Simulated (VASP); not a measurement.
Calculation: PBE GGA, VASP's PBE PAW potentials (set 64) (plane waves; VASP).

VASP input:

### KPOINTS
```
Regular mesh
0
G
9 9 4
0 0 0
```

File POSCAR:
```
PtS2
1.0
  3.5752519921   0.0000000000   0.0000000000
 -1.7876259960   3.0962590588   0.0000000000
  0.0000000000   0.0000000000   6.3817781037
Pt S
1 2
Cartesian
  0.0000000000   0.0000000000   0.0000000000
  1.7876277837   1.0320853208   4.9756171163
 -0.0000017876   2.0641737380   1.4061609874
```

INCAR:
```
SYSTEM = PtS2
PREC = Normal
ENCUT = 400
EDIFF = 1E-5
NELM = 100
ALGO = Fast
LREAL = .FALSE.
LASPH = .TRUE.
ISMEAR = 0
SIGMA = 0.05
GGA = PE
LMAXMIX = 6
LWAVE = .FALSE.
LCHARG = .FALSE.
NELMIN = 4
IBRION = 2
ISIF = 2
NSW = 20
EDIFFG = -0.03
```

POTCAR, in this order: Pt S (PBE.64 set). Program: vasp_std.

What VASP printed:

File OUTCAR:
```
 ion  position               nearest neighbor table
   1  0.000  0.000  0.000-   2 2.50   3 2.50   2 2.50   3 2.50   2 2.50   3 2.50
   2  0.667  0.333  0.780-   1 2.50   1 2.50   1 2.50
   3  0.333  0.667  0.220-   1 2.50   1 2.50   1 2.50
  LATTYP: Found a hexagonal cell.
 ALAT       =     3.5752519921
 C/A-ratio  =     1.7849869374
 Subroutine PRICEL returns:
 Original cell was already a primitive cell.
 Subroutine GETGRP returns: Found 12 space group operations
The static configuration has the point symmetry D_3d.
The dynamic configuration has the point symmetry D_3d.
 Subroutine INISYM returns: Found 12 space group operations
 Subroutine IBZKPT returns following result:
 Found     43 irreducible k-points:

 Following reciprocal coordinates:
            Coordinates               Weight
  0.000000  0.000000  0.000000      1.000000
  0.111111  0.000000  0.000000      6.000000
  0.222222  0.000000  0.000000      6.000000
  0.333333  0.000000  0.000000      6.000000
  0.444444  0.000000  0.000000      6.000000
  0.111111  0.111111  0.000000      6.000000
  0.222222  0.111111  0.000000     12.000000
  0.333333  0.111111  0.000000     12.000000
  0.444444  0.111111  0.000000      6.000000
  0.222222  0.222222  0.000000      6.000000
  0.333333  0.222222  0.000000     12.000000
  0.333333  0.333333  0.000000      2.000000
  0.000000  0.000000  0.250000      2.000000
  0.111111  0.000000  0.250000      6.000000
  0.000000  0.111111  0.250000      6.000000
  0.222222  0.000000  0.250000      6.000000
  0.000000  0.222222  0.250000      6.000000
  0.333333  0.000000  0.250000      6.000000
  0.000000  0.333333  0.250000      6.000000
  0.444444  0.000000  0.250000      6.000000
  0.000000  0.444444  0.250000      6.000000
  0.111111  0.111111  0.250000     12.000000
...
```

OSZICAR:
```
       N       E                     dE             d eps       ncg     rms          rms(c)
DAV:   1     0.958797021862E+02    0.95880E+02   -0.86315E+03  1330   0.101E+03
DAV:   2    -0.116742973208E+02   -0.10755E+03   -0.10479E+03  1697   0.212E+02
DAV:   3    -0.163510230921E+02   -0.46767E+01   -0.46518E+01  1619   0.485E+01
DAV:   4    -0.164130616485E+02   -0.62039E-01   -0.62026E-01  1682   0.603E+00
DAV:   5    -0.164145596219E+02   -0.14980E-02   -0.14979E-02  1731   0.903E-01    0.142E+01
RMM:   6    -0.154606375476E+02    0.95392E+00   -0.73869E+00  1290   0.171E+01    0.994E+00
RMM:   7    -0.151159749278E+02    0.34466E+00   -0.73058E-01  1290   0.631E+00    0.492E+00
RMM:   8    -0.151042880226E+02    0.11687E-01   -0.96947E-02  1290   0.199E+00    0.923E-01
RMM:   9    -0.150988601775E+02    0.54278E-02   -0.21655E-02  1290   0.107E+00    0.218E-01
RMM:  10    -0.150990275612E+02   -0.16738E-03   -0.44150E-03  1292   0.492E-01    0.809E-02
RMM:  11    -0.150991708252E+02   -0.14326E-03   -0.12052E-03  1324   0.245E-01    0.620E-02
RMM:  12    -0.150991925424E+02   -0.21717E-04   -0.24739E-04  1338   0.107E-01    0.626E-02
RMM:  13    -0.150992287926E+02   -0.36250E-04   -0.95120E-05  1191   0.596E-02    0.982E-02
RMM:  14    -0.150991993643E+02    0.29428E-04   -0.20788E-04  1352   0.735E-02    0.498E-02
RMM:  15    -0.150991995098E+02   -0.14551E-06   -0.17720E-05   858   0.295E-02
   1 F= -.15099200E+02 E0= -.15099200E+02  d E =-.150992E+02
       N       E                     dE             d eps       ncg     rms          rms(c)
DAV:   1    -0.153091474649E+02   -0.20995E+00   -0.17690E+01  1290   0.246E+01    0.390E+00
RMM:   2    -0.153585666929E+02   -0.49419E-01   -0.63556E-01  1290   0.610E+00    0.929E-01
RMM:   3    -0.153704309617E+02   -0.11864E-01   -0.12121E-01  1300   0.270E+00    0.770E-01
RMM:   4    -0.153720525168E+02   -0.16216E-02   -0.23137E-02  1342   0.119E+00    0.571E-01
RMM:   5    -0.153720569754E+02   -0.44586E-05   -0.78757E-03  1290   0.633E-01    0.175E-01
RMM:   6    -0.153717810054E+02    0.27597E-03   -0.12032E-03  1330   0.286E-01    0.541E-02
RMM:   7    -0.153717311751E+02    0.49830E-04   -0.76795E-04  1290   0.171E-01    0.154E-02
RMM:   8    -0.153717393489E+02   -0.81739E-05   -0.97682E-05  1187   0.838E-02
   2 F= -.15371739E+02 E0= -.15371739E+02  d E =-.272540E+00
       N       E                     dE             d eps       ncg     rms          rms(c)
DAV:   1    -0.154115204730E+02   -0.39789E-01   -0.14699E+01  1304   0.225E+01    0.368E+00
RMM:   2    -0.154530122029E+02   -0.41492E-01   -0.53549E-01  1290   0.557E+00    0.982E-01
RMM:   3    -0.154633854645E+02   -0.10373E-01   -0.10520E-01  1304   0.249E+00    0.728E-01
RMM:   4    -0.154643387584E+02   -0.95329E-03   -0.17012E-02  1318   0.107E+00    0.383E-01
RMM:   5    -0.154644134467E+02   -0.74688E-04   -0.41794E-03  1297   0.541E-01    0.908E-02
RMM:   6    -0.154644077372E+02    0.57095E-05   -0.10906E-03  1356   0.253E-01    0.402E-02
RMM:   7    -0.154644221626E+02   -0.14425E-04   -0.30495E-04  1321   0.121E-01    0.827E-03
RMM:   8    -0.154644264584E+02   -0.42959E-05   -0.48070E-05  1026   0.527E-02
   3 F= -.15464426E+02 E0= -.15464426E+02  d E =-.365227E+00
       N       E                     dE             d eps       ncg     rms          rms(c)
DAV:   1    -0.154646324413E+02   -0.21028E-03   -0.63002E-02  1703   0.146E+00    0.177E-01
RMM:   2    -0.154647660844E+02   -0.13364E-03   -0.16456E-03  1290   0.299E-01    0.694E-02
RMM:   3    -0.154647919164E+02   -0.25832E-04   -0.24369E-04  1259   0.127E-01    0.353E-02
RMM:   4    -0.154647966248E+02   -0.47085E-05   -0.49006E-05   995   0.584E-02
   4 F= -.15464797E+02 E0= -.15464797E+02  d E =-.365597E+00
```

File OUTCAR:
```
------------------------ aborting loop because EDIFF is reached ----------------------------------------
  FORCE on cell =-STRESS in cart. coord.  units (eV):
  Direction    XX          YY          ZZ          XY          YZ          ZX
  --------------------------------------------------------------------------------------
  Total       -0.0494040     -0.0494040      0.0066746     -0.0000000      0.0000000      0.0000000
  in kB       -1.1204349     -1.1204349      0.1513734     -0.0000000      0.0000000      0.0000000
  external PRESSURE =      -0.6964988 kB  Pullay stress =       0.0000000 kB
  volume of cell :       70.65
      direct lattice vectors                 reciprocal lattice vectors
     3.575251992  0.000000000  0.000000000     0.279700564  0.161485196  0.000000000
    -1.787625996  3.096259059  0.000000000     0.000000000  0.322970391  0.000000000
     0.000000000  0.000000000  6.381778104     0.000000000  0.000000000  0.156696141
 POSITION                                       TOTAL-FORCE (eV/Angst)
 -----------------------------------------------------------------------------------
      3.57525      0.00000      6.38178         0.000000      0.000000     -0.000000
      1.78763      1.03209      5.15659         0.000000      0.000000     -0.006549
     -0.00000      2.06417      1.22519        -0.000000     -0.000000      0.006549
 -----------------------------------------------------------------------------------
    total drift:                                0.000000      0.000000      0.000000
  FREE ENERGIE OF THE ION-ELECTRON SYSTEM (eV)
  ---------------------------------------------------
  free  energy   TOTEN  =       -15.4647966248 eV

  energy  without entropy=      -15.4647966248  energy(sigma->0) =      -15.46479662

 reached required accuracy - stopping structural energy minimisation
```
(Selected blocks of OUTCAR.)

### CONTCAR
```
PtS2
   1.00000000000000
     3.5752519921000001    0.0000000000000000    0.0000000000000000
    -1.7876259960000001    3.0962590587999999    0.0000000000000000
     0.0000000000000000    0.0000000000000000    6.3817781037000003
  Pt              S
     1     2
Direct
     1.0000000000000000    0.0000000000000000    1.0000000000000000
     0.6666669999999968    0.3333330000000032    0.8080172521969893
     0.3333330000000032    0.6666669999999968    0.1919827478030107
```

### OUTCAR
```
 val. band max:        3.2537225153   @ k =   0.0000   0.2222   0.2500

 cond. band min:       4.7917485414   @ k =   0.0000   0.2222   0.2500


 Fermi energy:         3.4749385715

 k-point     1 :       0.0000    0.0000    0.0000
  band No.  band energies     occupation
      1     -10.8558      2.00000
      2      -8.5880      2.00000
      3      -2.3963      2.00000
      4      -2.3963      2.00000
      5      -2.1438      2.00000
      6       0.2900      2.00000
      7       0.2900      2.00000
      8       2.2111      2.00000
      9       2.8550      2.00000
     10       2.8550      2.00000
     11       2.8880      2.00000
     12       6.3082      0.00000
     13       6.3082      0.00000
     14       8.6066      0.00000
     15       9.1922      0.00000

 k-point     2 :       0.1111    0.0000    0.0000
  band No.  band energies     occupation
      1     -10.7058      2.00000
      2      -8.6281      2.00000
      3      -2.3604      2.00000
      4      -2.3015      2.00000
      5      -2.0022      2.00000
      6       0.0506      2.00000
      7       0.1716      2.00000
      8       1.7153      2.00000
      9       2.9106      2.00000
     10       2.9650      2.00000
     11       3.0694      2.00000
     12       5.6631      0.00000
     13       6.1299      0.00000
     14       9.1436      0.00000
     15       9.8551      0.00000

 k-point     3 :       0.2222    0.0000    0.0000
  band No.  band energies     occupation
      1     -10.2899      2.00000
      2      -8.7300      2.00000
      3      -2.2437      2.00000
      4      -2.0721      2.00000
      5      -1.6283      2.00000
      6      -0.6954      2.00000
      7       0.0046      2.00000
      8       1.1825      2.00000
      9       2.8014      2.00000
     10       2.8154      2.00000
     11       3.1287      2.00000
     12       5.0064      0.00000
     13       5.9241      0.00000
     14       9.6921      0.00000
     15      10.2349      0.00000
...
```

Without a dispersion term in the relaxation, distances and binding between the weakly bound layers, chains or molecules are unreliable, and so is what depends on them. Unless said otherwise, spin-orbit coupling is left out, though it shifts the bands of the heavy elements here.

The starting fractional coordinates come from a computed database's PtS2 entry (P-3m1), but the cell differs: c is 6.38 Å here and 5.60 Å in the entry, so the Pt–S bonds start out stretched. How this phase stands against others isn't given here. This run relaxes the ions in a fixed cell. Symmetry was kept, so distortions that lower it aren't found.
